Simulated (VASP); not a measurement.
Data:

```
AlRu
1.0
    3.04980     0.00000     0.00000
    0.00000     3.04980     0.00000
    0.00000     0.00000     3.04980
Al Ru
1 1
Cartesian
  1.64490   1.57490   1.52490
  0.00000   0.00000   0.00000
```

The numbers are results of PBE GGA, VASP's PBE PAW potentials (set 64) (plane waves; VASP), not measurements. Settings: 400 eV cut-off, 9×9×9 Γ-centred mesh, first-order Methfessel-Paxton smearing of 0.10 eV, potentials Al Ru_pv.

The ions are relaxed. Predict the relaxed structure.

```
AlRu
1.0
    3.04980     0.00000     0.00000
    0.00000     3.04980     0.00000
    0.00000     0.00000     3.04980
Al Ru
1 1
Direct
  0.51961   0.50806   0.50000
  0.01973   0.00833   0.00000
```
Space group Pm-3m (221), at a tolerance of 0.03 Å.

How much energy does the relaxation gain?

The energy (σ→0) changes by -26.1 meV/atom, in 5 ionic steps.

| step | E(σ→0) (eV) | max force (eV/Å) | pressure (GPa) | volume (Å³) |
|---|---|---|---|---|
| 1 | -14.1653 | 0.808 | -7.89 | 28.37 |
| 2 | -14.2093 | 0.322 | -8.81 | 28.37 |
| 3 | -14.2176 | 0.013 | -8.95 | 28.37 |
| 4 | -14.2176 | 0.018 | -8.99 | 28.37 |
| 5 | -14.2176 | 0.006 | -8.99 | 28.37 |

The compound is RuAl in the CsCl type structure. In the starting cell atoms are displaced from their ideal sites. This run relaxes the ions in a fixed cell. Symmetry was kept, so distortions that lower it aren't found. The electron count is odd and the run is not spin-polarised, which forces a metal.
